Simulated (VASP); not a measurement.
# GdSi2 (P6/mmm) in VASP: single point with PBEsol

Aim: the single point of GdSi2 with PBEsol.

Everything below comes from runs of VASP 6.6.1. Logs are shortened: lines on timing, memory, paths and dates and some standing lists are left out, and cuts for length are marked.

**1. The cell of the first run**

Symmetry: P6/mmm, No. 191, hexagonal system. Conventional cell: a = 4.049 Å, b = 4.049 Å, c = 3.944 Å, α = 90.00°, β = 90.00°, γ = 120.00°. Within 4.1 Å of Gd (site symmetry 6/mmm) lie 12 Si at 3.06 Å and 8 Gd at 3.94 to 4.05 Å. Si (site symmetry -6m2) has 3 Si at 2.34 Å and 6 Gd at 3.06 Å within 3.1 Å.

**2. Single point, PBEsol, collinear spin, ferromagnetic start**

Input file INCAR:

```
SYSTEM = GdSi2
PREC     = Accurate       ! precision mode
ENCUT    = 520            ! plane-wave cutoff, eV
EDIFF    = 1E-6           ! SCF threshold, eV
ISMEAR   = 0              ! smearing method
SIGMA    = 0.05           ! smearing width, eV
LREAL    = .False.        ! projectors in reciprocal space
LASPH    = .True.         ! aspherical terms in the spheres
NELM     = 150            ! most SCF steps
ALGO     = Normal         ! electronic algorithm
ISIF     = 2              ! what is computed and relaxed
LWAVE    = .False.        ! write WAVECAR
LCHARG   = .False.        ! write CHGCAR
ISPIN    = 2              ! spin polarisation
MAGMOM   = 7 0 0          ! initial moments
LORBIT   = 11             ! projections on sites
LMAXMIX  = 6              ! l up to which the mixer works
GGA      = PS             ! functional
NBANDS   = 24             ! bands
```

Input file KPOINTS:

```
regular mesh
0
Gamma
  10 10 8
  0 0 0
```

Input file POSCAR:

```
GdSi2
1.0
    4.0494163915      0.0000000000      0.0000000000
   -2.0247081958      3.5068974656      0.0000000000
    0.0000000000      0.0000000000      3.9441482281
Gd Si
1 2
Direct
    0.0000000000      0.0000000000      0.0000000000
    0.3333333333      0.6666666667      0.5000000000
    0.6666666667      0.3333333333      0.5000000000
```

Potentials or basis: VASP PAW PBE potentials, release 64 (Gd, Si).

Started as:

```
cat potpaw_PBE.64/Gd/POTCAR potpaw_PBE.64/Si/POTCAR > POTCAR
mpirun -np 1 vasp_std > vasp.out
```

OUTCAR:

```text
SYSTEM = GdSi2
   PREC = Accurate
   ENCUT = 520
   EDIFF = 1E-6
   ISMEAR = 0
   LREAL = .False.
   LASPH = .True.
   NELM = 150
   ISIF = 2
   ISPIN = 2
   LORBIT = 11
   GGA = PS

 ion  position               nearest neighbor table
   1  0.000  0.000  0.000-   2 3.06   3 3.06   2 3.06   3 3.06   3 3.06   3 3.06   2 3.06   2 3.06
                             3 3.06   3 3.06   2 3.06   2 3.06
   2  0.333  0.667  0.500-   3 2.34   3 2.34   3 2.34   1 3.06   1 3.06   1 3.06   1 3.06   1 3.06
                             1 3.06
   3  0.667  0.333  0.500-   2 2.34   2 2.34   2 2.34   1 3.06   1 3.06   1 3.06   1 3.06   1 3.06
                             1 3.06

  LATTYP: Found a hexagonal cell.
 ALAT       =     4.0494163915
 C/A-ratio  =     0.9740041149

  Lattice vectors:

 A1 = (   4.0494163915,   0.0000000000,   0.0000000000)
 A2 = (  -2.0247081958,   3.5068974656,   0.0000000000)
 A3 = (   0.0000000000,   0.0000000000,   3.9441482281)

Analysis of symmetry for initial positions (statically):
=====================================================================
 Subroutine PRICEL returns:
 Original cell was already a primitive cell.

 Routine SETGRP: Setting up the symmetry group for a
 hexagonal supercell.

 Subroutine GETGRP returns: Found 24 space group operations
 (whereof 24 operations were pure point group operations)
 out of a pool of 24 trial point group operations.

The static configuration has the point symmetry D_6h.

Analysis of symmetry for dynamics (positions and initial velocities):
=====================================================================
 Subroutine PRICEL returns:
 Original cell was already a primitive cell.

 Routine SETGRP: Setting up the symmetry group for a
 hexagonal supercell.

 Subroutine GETGRP returns: Found 24 space group operations
 (whereof 24 operations were pure point group operations)
 out of a pool of 24 trial point group operations.

The dynamic configuration has the point symmetry D_6h.

Analysis of structural, dynamic, and magnetic symmetry:
=====================================================================
 Subroutine PRICEL returns:
 Original cell was already a primitive cell.

 Routine SETGRP: Setting up the symmetry group for a
 hexagonal supercell.

 Subroutine GETGRP returns: Found 24 space group operations
 (whereof 24 operations were pure point group operations)
 out of a pool of 24 trial point group operations.

The overall configuration has the point symmetry D_6h.

 Subroutine INISYM returns: Found 24 space group operations
 (whereof 24 operations are pure point group operations),
 and found     1 'primitive' translations

----------------------------------------------------------------------------------------

                                     Primitive cell

  volume of cell :      56.0104

  direct lattice vectors                    reciprocal lattice vectors
     4.049416392  0.000000000  0.000000000     0.246949166  0.142576167  0.000000000
    -2.024708196  3.506897466  0.000000000     0.000000000  0.285152335  0.000000000
     0.000000000  0.000000000  3.944148228     0.000000000  0.000000000  0.253540167

  length of vectors
     4.049416392  4.049416392  3.944148228     0.285152335  0.285152335  0.253540167

  position of ions in fractional coordinates (direct lattice)
     0.000000000  0.000000000  0.000000000
     0.333333333  0.666666667  0.500000000
     0.666666667  0.333333333  0.500000000

  ion indices of the primitive-cell ions
   primitive index   ion index
                 1           1
                 2           2
                 3           3

----------------------------------------------------------------------------------------

 KPOINTS: regular mesh

Automatic generation of k-mesh.
 Grid dimensions read from file:
 generate k-points for:   10   10    8

 Generating k-lattice:

  Cartesian coordinates                     Fractional coordinates (reciprocal lattice)
     0.024694917  0.014257617  0.000000000     0.100000000  0.000000000  0.000000000
     0.000000000  0.028515233  0.000000000     0.000000000  0.100000000  0.000000000
     0.000000000  0.000000000  0.031692521     0.000000000  0.000000000  0.125000000

  Length of vectors
     0.028515233  0.028515233  0.031692521

  Shift w.r.t. Gamma in fractional coordinates (k-lattice)
     0.000000000  0.000000000  0.000000000

 Subroutine IBZKPT returns following result:
 ===========================================

 Found     70 irreducible k-points:

 Following reciprocal coordinates:
            Coordinates               Weight
  0.000000  0.000000  0.000000      1.000000
  0.100000 -0.000000  0.000000      6.000000
  0.200000 -0.000000  0.000000      6.000000
  0.300000  0.000000  0.000000      6.000000
  0.400000 -0.000000  0.000000      6.000000
  0.500000  0.000000  0.000000      3.000000
[... 16 lines left out ...]
  0.300000  0.100000  0.125000     24.000000
  0.400000  0.100000  0.125000     24.000000
 [... further k-points ...]
   k-points           NKPTS =     70   k-points in BZ     NKDIM =     70   number of bands    NBANDS=     24
   number of dos      NEDOS =    301   number of ions     NIONS =      3
   total plane-waves  NPLWV =  27000
   dimension x,y,z NGX =    30 NGY =   30 NGZ =   30
   dimension x,y,z NGXF=    60 NGYF=   60 NGZF=   60
   ions per type =               1   2
   NGX,Y,Z   is equivalent  to a cutoff of  12.32, 12.32, 12.65 a.u.
   NGXF,Y,Z  is equivalent  to a cutoff of  24.63, 24.63, 25.29 a.u.
 SYSTEM =  GdSi2
   PREC   = accura    normal or accurate (medium, high low for compatibility)
   ISTART =      0    job   : 0-new  1-cont  2-samecut
   ICHARG =      2    charge: 1-file 2-atom 10-const
   ISPIN  =      2    spin polarized calculation?
   LNONCOLLINEAR =      F non collinear calculations
   LSORBIT =      F    spin-orbit coupling
   LASPH  =      T    aspherical Exc in radial PAW
   ENCUT  =  520.0 eV  38.22 Ry    6.18 a.u.   7.53  7.53  7.33*2*pi/ulx,y,z
   NELM   =    150;   NELMIN=  2; NELMDL= -5     # of ELM steps
   EDIFF  = 0.1E-05   stopping-criterion for ELM
   LREAL  =      F    real-space projection
   EDIFFG = 0.1E-04   stopping-criterion for IOM
   NSW    =      0    number of steps for IOM
   IBRION =     -1    ionic relax: 0-MD 1-quasi-New 2-CG
   NFREE  =      0    steps in history (QN), initial steepest desc. (CG)
   ISIF   =      2    stress and relaxation
   ISYM   =      2    0-nonsym 1-usesym 2-fastsym
   POTIM  = 0.5000    time-step for ionic-motion
   TEBEG  =    0.0;   TEEND  =   0.0 temperature during run
   PSTRESS=    0.0 pullay stress
   NELECT =      26.0000    total number of electrons
   NUPDOWN=      -1.0000    fix difference up-down
   EMIN   =  10.00;   EMAX   =-10.00  energy-range for DOS
   EFERMI =   0.00;   METHOD = LEGACY
   ISMEAR =     0;   SIGMA  =   0.05  broadening in eV -4-tet -1-fermi 0-gaus
   EFERMI_NEDOS =   21; number of points for ismear=-14 and -15
   IALGO  =     38    algorithm
   IMIX   =      4    mixing-type and parameters
     AMIX     =   0.40;   BMIX     =  1.00
     AMIX_MAG =   1.60;   BMIX_MAG =  1.00
  volume/ion in A,a.u.               =      18.67       125.99
  Fermi-wavevector in a.u.,A,eV,Ry     =   1.267583  2.395384 21.861384  1.606766
  Thomas-Fermi vector in A             =   2.400723
   LORBIT       =     11    0 simple, 1 ext, 2 COOP (PROOUT), +10 PAW based schemes
   GGA     = PS    functional components
   LHFCALC =     F    Hartree Fock is set to
   AEXX    =    0.0000 exact exchange contribution
   IVDW    =     0    specifies the selected vdW correction
   LEPSILON=     F    determine dielectric tensor
   LRPA    =     F    only Hartree local field effects (RPA)
 spin polarized calculation
 Gauss-broadening in eV      SIGMA  =   0.05
  energy-cutoff  :      520.00
  volume of cell :       56.01
 maximum number of plane-waves:      1539
   NGX = 15   NGY = 15   NGZ = 15

 number of electron      25.9999994 magnetization       6.5587007

 Free energy of the ion-electron system (eV)
  ---------------------------------------------------
  ext. energy  EPLUGINS =         0.00000000
  ---------------------------------------------------
  free energy    TOTEN  =       -25.51524765 eV

  energy without entropy =      -25.51350188  energy(sigma->0) =      -25.51437477

 E-fermi :   6.9558     XC(G=0): -11.1031

 val. band max:        6.9479597427   @ k =   0.1000   0.1000   0.5000
 cond. band min:       6.9583847923   @ k =   0.1000   0.1000   0.3750
 fundamental gap:      0.0104250496
 Fermi energy:         6.9558259413

 spin component 1

 k-point     1 :       0.0000    0.0000    0.0000
  band No.  band energies     occupation
      1     -37.6949      1.00000
      2     -15.1511      1.00000
      3     -15.0925      1.00000
      4     -15.0925      1.00000
      5      -5.1386      1.00000
      6       2.7463      1.00000
[... 16 lines left out ...]
     23      10.9851      0.00000
     24      11.3190      0.00000

 k-point     2 :       0.1000   -0.0000    0.0000
  band No.  band energies     occupation
      1     -37.6939      1.00000
      2     -15.1476      1.00000
      3     -15.1171      1.00000
      4     -15.0977      1.00000
      5      -5.0038      1.00000
      6       2.5232      1.00000
[... 16 lines left out ...]
     23      11.2657      0.00000
     24      11.9504      0.00000
[... 565 lines left out ...]
     23      12.7261      0.00000
     24      13.4884      0.00000

 k-point    24 :       0.4000    0.1000    0.1250
  band No.  band energies     occupation
      1     -37.6836      1.00000
      2     -15.3188      1.00000
      3     -15.1567      1.00000
      4     -15.1464      1.00000
      5      -2.7323      1.00000
      6      -1.3538      1.00000
[... 16 lines left out ...]
     23      13.3908      0.00000
     24      14.6661      0.00000

 [... further k-points ...]

 spin component 2

 k-point     1 :       0.0000    0.0000    0.0000
  band No.  band energies     occupation
      1     -34.6624      1.00000
      2     -13.0326      1.00000
      3     -12.9503      1.00000
      4     -12.9503      1.00000
      5      -5.2024      1.00000
      6       3.5160      1.00000
[... 16 lines left out ...]
     23      11.6180      0.00000
     24      11.6907      0.00000

 k-point     2 :       0.1000   -0.0000    0.0000
  band No.  band energies     occupation
      1     -34.6611      1.00000
      2     -13.0275      1.00000
      3     -12.9865      1.00000
      4     -12.9576      1.00000
      5      -5.0597      1.00000
      6       2.7006      1.00000
[... 16 lines left out ...]
     23      11.8712      0.00000
     24      12.0295      0.00000
[... 565 lines left out ...]
     23      13.0248      0.00000
     24      13.8765      0.00000

 k-point    24 :       0.4000    0.1000    0.1250
  band No.  band energies     occupation
      1     -34.6467      1.00000
      2     -13.2714      1.00000
      3     -13.0389      1.00000
      4     -13.0240      1.00000
      5      -2.7300      1.00000
      6      -1.3913      1.00000
[... 16 lines left out ...]
     23      13.7597      0.00000
     24      15.1776      0.00000

 [... further k-points ...]

------------------------ aborting loop because EDIFF is reached ----------------------------------------

  FORCE on cell =-STRESS in cart. coord.  units (eV):
  Direction    XX          YY          ZZ          XY          YZ          ZX
  --------------------------------------------------------------------------------------
  -------------------------------------------------------------------------------------
  Total        0.0498360      0.0498360      0.0288010     -0.0000000      0.0000000      0.0000000
  in kB        1.4255588      1.4255588      0.8238512     -0.0000000      0.0000000      0.0000000
  external PRESSURE =       1.2249896 kB  Pullay stress =       0.0000000 kB

 VOLUME and BASIS-vectors are now :
 -----------------------------------------------------------------------------
  energy-cutoff  :      520.00
  volume of cell :       56.01
      direct lattice vectors                 reciprocal lattice vectors
     4.049416392  0.000000000  0.000000000     0.246949166  0.142576167  0.000000000
    -2.024708196  3.506897466  0.000000000     0.000000000  0.285152335  0.000000000
     0.000000000  0.000000000  3.944148228     0.000000000  0.000000000  0.253540167

 POSITION                                       TOTAL-FORCE (eV/Angst)
 -----------------------------------------------------------------------------------
      0.00000      0.00000      0.00000        -0.000000      0.000000      0.000000
     -0.00000      2.33793      1.97207         0.000000      0.000000      0.000000
      2.02471      1.16897      1.97207        -0.000000      0.000000     -0.000000
 -----------------------------------------------------------------------------------
    total drift:                                0.000000     -0.000000      0.000000

  FREE ENERGIE OF THE ION-ELECTRON SYSTEM (eV)
  ---------------------------------------------------
  free  energy   TOTEN  =       -25.5152476547 eV

  energy  without entropy=      -25.5135018812  energy(sigma->0) =      -25.51437477

 total charge

# of ion       s       p       d       f       tot
--------------------------------------------------
    1        2.017   5.583   0.605   7.054  15.259
    2        0.754   0.925   0.000   0.000   1.679
    3        0.754   0.925   0.000   0.000   1.679
--------------------------------------------------
tot          3.524   7.433   0.605   7.054  18.616

 magnetization (x)

# of ion       s       p       d       f       tot
--------------------------------------------------
    1       -0.007  -0.075   0.046   6.703   6.667
    2       -0.019  -0.038   0.000   0.000  -0.057
    3       -0.019  -0.038   0.000   0.000  -0.057
--------------------------------------------------
tot         -0.046  -0.151   0.046   6.703   6.552
```

Run time: 5.4 min. Hardware: 1 thread of Intel Xeon Platinum 8488C (Sapphire Rapids), shared host; peak memory 0.31 GiB.

What came out:

- Free energy: -25.5152 eV
- Pressure: 0.1 GPa
- Net moment: 6.56 μB per cell
- Site moments: Gd +6.67; Si -0.06 μB
- Valence electrons inside the program's atomic spheres: Gd 15.26; Si 1.68

Levels at points of the mesh, in eV from the Fermi level:
Spin up:
| k point | band 13 | band 14 | band 15 | band 16 | band 17 | band 18 | band 19 | band 20 |
| --- | --- | --- | --- | --- | --- | --- | --- | --- |
| (0.00, 0.00, 0.00) | -3.43 | -3.43 | -1.69 | -1.55 | -0.78 | 1.48 | 1.48 | 2.71 |
| (0.50, 0.00, 0.00) | -4.05 | -3.33 | -2.70 | -2.44 | 1.37 | 1.61 | 2.87 | 3.12 |
| (0.00, 0.00, 0.50) | -4.05 | -2.15 | -2.15 | -1.22 | -1.22 | 0.14 | 0.53 | 0.53 |
| (0.50, 0.00, 0.50) | -4.07 | -4.03 | -3.41 | -2.80 | 0.11 | 3.70 | 3.93 | 4.43 |
Spin down:
```
           k point  band 8  band 9  band 10  band 11  band 12  band 13
(0.00, 0.00, 0.00)   -2.02   -1.42    -1.29     0.31     0.31     0.90
(0.50, 0.00, 0.00)   -2.60   -2.37     0.15     0.79     0.94     1.04
(0.00, 0.00, 0.50)   -2.68   -1.05    -1.05    -0.04     0.48     0.84
(0.50, 0.00, 0.50)   -3.29   -2.70    -0.31     0.95     0.96     1.00
```

Caveat: the PAW data sets were made with another functional, which shifts forces and pressure a little; spin-orbit coupling is left out, which moves the levels of the heavy elements; semilocal functionals describe open f shells poorly, which spoils levels, moments and volumes.
